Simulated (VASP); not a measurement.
All values below come from PBE GGA, VASP's PBE PAW potentials (set 64) (plane waves; VASP).

A VASP calculation is set up with these files.

File KPOINTS:
```
Automatic mesh
0
Gamma
5 4 1
0 0 0
```

### INCAR
```
SYSTEM  =  PbS(110) slab
PREC  =  Normal; ENCUT  =  400; LREAL  =  .FALSE.
LASPH  =  .TRUE.
EDIFF  =  1E-6; NELM  =  100; NELMIN  =  4
ALGO  =  Normal; LMAXMIX  =  4
ISMEAR  =  0; SIGMA  =  0.05
GGA  =  PE
LWAVE  =  .FALSE.; LCHARG  =  .FALSE.; LORBIT  =  11
LVHAR  =  .TRUE.
DIPOL  =  0.5 0.5 0.5
LDIPOL  =  .TRUE.; IDIPOL  =  3
```

**POSCAR**
```
PbS(110) slab
4.2466540
  1.0000000162   0.0000000000   0.0000000000
  0.0000000000   1.4142136797   0.0000000000
  0.0000000000   0.0000000000   7.5712469690
Pb S
8 8
Direct
  0.0000000000   0.0000000000   0.2670391948
  0.5000000000   0.5000000000   0.3265536016
  0.0000000000   0.0000000000   0.4016784018
  0.5000000000   0.5000000000   0.4638654236
  0.0000000000   0.0000000000   0.5361345764
  0.5000000000   0.5000000000   0.5983215982
  0.0000000000   0.0000000000   0.6734463984
  0.5000000000   0.5000000000   0.7329608052
  0.5000000000   0.0000000000   0.3222186674
  0.0000000000   0.5000000000   0.2706245049
  0.5000000000   0.0000000000   0.4593618490
  0.0000000000   0.5000000000   0.4060512734
  0.5000000000   0.0000000000   0.5939487266
  0.0000000000   0.5000000000   0.5406381510
  0.5000000000   0.0000000000   0.7293754951
  0.0000000000   0.5000000000   0.6777813326
```

POTCAR, in this order: Pb_d S (PBE.64 set). Program: vasp_std. Read from the step before: WAVECAR.

Q: What does the run give for the energy per atom (σ→0)?

A: 
```json
{
  "energy per atom (σ→0)": "-4.325 eV/atom"
}
```

### OSZICAR
```
       N       E                     dE             d eps       ncg     rms          rms(c)
DAV:   1    -0.692009107240E+02   -0.69201E+02   -0.12276E-05  1744   0.135E-02    0.413E-03
DAV:   2    -0.692009093170E+02    0.14071E-05   -0.28130E-06  1504   0.114E-02    0.158E-03
DAV:   3    -0.692009092777E+02    0.39272E-07   -0.12597E-06  1320   0.391E-03    0.136E-03
DAV:   4    -0.692009092905E+02   -0.12813E-07   -0.20230E-07  1048   0.271E-03
   1 F= -.69200909E+02 E0= -.69200909E+02  d E =-.330518E-16
```

The cell is a thin slab with vacuum, built from PbS (rock salt): (110) face.
